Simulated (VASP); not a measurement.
```yaml
crystal:
  lattice:
    - [1.63710, -2.83554, 0.00000]
    - [1.63710, 2.83554, 0.00000]
    - [0.00000, 0.00000, 5.31420]
  atoms:
    - { symbol: Mg, position: [0.33333, 0.66667, 0.25000] }
    - { symbol: Mg, position: [0.66667, 0.33333, 0.75000] }
```

The base run (VASP): PBE GGA, plane waves, VASP's PBE PAW potentials (set 64). Run with 400 eV cut-off, 12×12×6 Γ-centred mesh, first-order Methfessel-Paxton smearing of 0.10 eV, potentials Mg.

The base run took about 5 core-seconds. The timings are rough (shared machines, no repeats); factors under 2 mean little.

Pressures at a finite cut-off hold a Pulay part. For the potential Mg it is negligible at 400 eV, as the rows at 520 and 800 eV show; for the other potentials the cut-off wasn't varied.

```json
[
 {"setting": "base run", "cost over the base run": "reference", "electronic steps": "10", "bands": "6", "pressure (GPa)": "-2.32"},
 {"setting": "ENCUT = 520", "cost over the base run": "within a factor of 2", "electronic steps": "10", "bands": "6", "pressure (GPa)": "-2.32"},
 {"setting": "ENCUT = 520, POTCAR Mg_pv (PBE.64 set)", "cost over the base run": "within a factor of 2", "electronic steps": "11", "bands": "12", "pressure (GPa)": "-2.32"},
 {"setting": "ENCUT = 800", "cost over the base run": "about 3 times", "electronic steps": "10", "bands": "6", "pressure (GPa)": "-2.32"},
 {"setting": "ENCUT = 800, POTCAR Mg_sv (PBE.64 set)", "cost over the base run": "(withheld)", "electronic steps": "11", "bands": "(withheld)", "pressure (GPa)": "(withheld)"}
]
```

Question: Complete the blanks.

Answer: 
- ENCUT = 800, POTCAR Mg_sv (PBE.64 set), cost over the base run: about 6 times
- ENCUT = 800, POTCAR Mg_sv (PBE.64 set), bands: 14
- ENCUT = 800, POTCAR Mg_sv (PBE.64 set), pressure (GPa): -2.71

Left out are runs that failed, have no time on record or changed the cell.

The compound is Mg in the hcp structure. The cell was not relaxed at this level.
